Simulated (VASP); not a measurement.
Computed with PBE GGA, VASP's PBE PAW potentials (set 64) (plane waves; VASP).

VASP ran on this input.

**INCAR**
```
SYSTEM  =  MnSb
PREC  =  Accurate; ENCUT  =  400; LREAL  =  .FALSE.
LASPH  =  .TRUE.
EDIFF  =  1E-6; NELM  =  100; ALGO  =  Normal
LMAXMIX  =  4
ISMEAR  =  1; SIGMA  =  0.1
GGA  =  PE
ISPIN  =  2; MAGMOM  =  4*0
ISIF  =  2
LWAVE  =  .FALSE.; LCHARG  =  .FALSE.; LORBIT  =  10
```

### POSCAR
```
MnSb
1
    2.0650000000    -3.5766850000     0.0000000000
    2.0650000000     3.5766850000     0.0000000000
    0.0000000000     0.0000000000     5.7900000000
Mn Sb
2 2
Direct
  0.0000000000   0.0000000000   0.5000000000
  0.0000000000   0.0000000000   0.0000000000
  0.3333330000   0.6666670000   0.2500000000
  0.6666670000   0.3333330000   0.7500000000
```

**KPOINTS**
```
Automatic mesh
0
Gamma
 8 8 5
```

POTCAR, in this order: Mn_pv Sb (PBE.64 set). Program: vasp_std.

Unless said otherwise, spin-orbit coupling is left out, though it shifts the bands of the heavy elements here.

### Question
Estimate the energy per atom (σ→0), cell moment, pressure, band gap (on the k-mesh).

### Answer

- energy per atom (σ→0) = -6.081 eV/atom
- cell moment = 0.00 μB
- band gap (on the k-mesh) = none (metal, semimetal or under 0.01 eV)
- pressure = -16.32 GPa

### OSZICAR
```
...
DAV:  10    -0.243250752827E+02    0.45946E-02   -0.21664E-02  2996   0.104E+00    0.441E-01
DAV:  11    -0.243259694768E+02   -0.89419E-03   -0.12176E-03  3270   0.222E-01    0.711E-01
DAV:  12    -0.243243984769E+02    0.15710E-02   -0.19058E-03  3352   0.264E-01    0.160E-01
DAV:  13    -0.243246256127E+02   -0.22714E-03   -0.13206E-04  3164   0.957E-02    0.109E-01
DAV:  14    -0.243246706453E+02   -0.45033E-04   -0.22508E-05  2832   0.422E-02    0.690E-02
DAV:  15    -0.243246759238E+02   -0.52786E-05   -0.92509E-06  2996   0.154E-02    0.349E-02
DAV:  16    -0.243246766631E+02   -0.73926E-06   -0.45970E-06  1644   0.956E-03
   1 F= -.24324677E+02 E0= -.24323087E+02  d E =-.476897E-02  mag=    -0.0003
```

The compound is MnSb in the NiAs type structure. It is a ferromagnet in reality, but this run started from zero moments and stayed in the non-magnetic state, so the energy, moment and pressure are those of that state, not of the ground state. The cell was not relaxed at this level. The run is one of a series of settings (MAGMOM = 0 0 0 0 against the base run), some of them coarse on purpose.
